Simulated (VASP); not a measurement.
The system is CuF.

```xyz
2
Lattice="2.4710 0.0000 0.0000 0.0000 2.4710 0.0000 0.0000 0.0000 3.4165" Properties=species:S:1:pos:R:3 pbc="T T T"
Cu    0.0000    0.0000    0.0000
F     1.2355    1.2355    1.7083
```

The cell was built by a generator and needn't be a form met in nature.

| Item | Value |
| --- | --- |
| Program | VASP 6.6.1 |
| Task | relaxation of cell and atoms |
| Functional | PBE |
| Potentials or basis | VASP PAW PBE potentials, release 64 (Cu, F) |
| Cutoff | 600 eV |
| k mesh | 11 × 11 × 8 |
| Occupations | gaussian, width 0.05 eV |
| Spin | no spin polarisation |

At the start: pressure 4.2 GPa; volume 10.43 Å³/atom.

Problem. Where does the relaxation end?

Solution. Over 12 steps the energy falls by 114.8 meV/atom and the volume is 10.86 Å³/atom (+4.1 %); space group Pm-3m (No. 221, to 0.05 Å).

Step by step:
| step | energy change (eV) | largest force (eV/Å) | pressure (GPa) | volume (Å³) |
| --- | --- | --- | --- | --- |
| 1 | 0.0000 | 0.0000 | 4.18 | 20.86 |
| 2 | -0.1234 | 0.0000 | 0.04 | 21.65 |
| 3 | -0.1795 | 0.0000 | -2.89 | 22.39 |
| 4 | -0.1825 | 0.0000 | -7.17 | 23.65 |
| 5 | -0.1942 | 0.0000 | -4.73 | 22.94 |
| 6 | -0.2232 | 0.0000 | 0.02 | 21.71 |
| 7 | -0.2238 | 0.0000 | 1.00 | 21.50 |
| 8 | -0.2267 | 0.0000 | 0.72 | 21.57 |
| 9 | -0.2292 | 0.0000 | 0.23 | 21.66 |
| 10 | -0.2271 | 0.0000 | -0.74 | 21.82 |
| 11 | -0.2297 | 0.0000 | -0.09 | 21.71 |
| 12 | -0.2297 | 0.0000 | -0.06 | 21.72 |

Final structure:
```
Cu F
1.0
     2.77631    0.00000    0.00000
     0.00000    2.77631    0.00000
     0.00000    0.00000    2.81732
Cu F
1 1
Direct
  0.00000 0.00000 0.00000
  0.50000 0.50000 0.50000
```

Caveat: the run has no spin polarisation.

Cost: the PBE cell relaxation behind this (2 atoms in its input) needed 5.6 min of wall time on one MPI rank of Intel Xeon Platinum 8259CL (Skylake/Cascade Lake). The command was `mpirun -np 1 vasp_std > vasp.out`. The host was shared with other jobs.
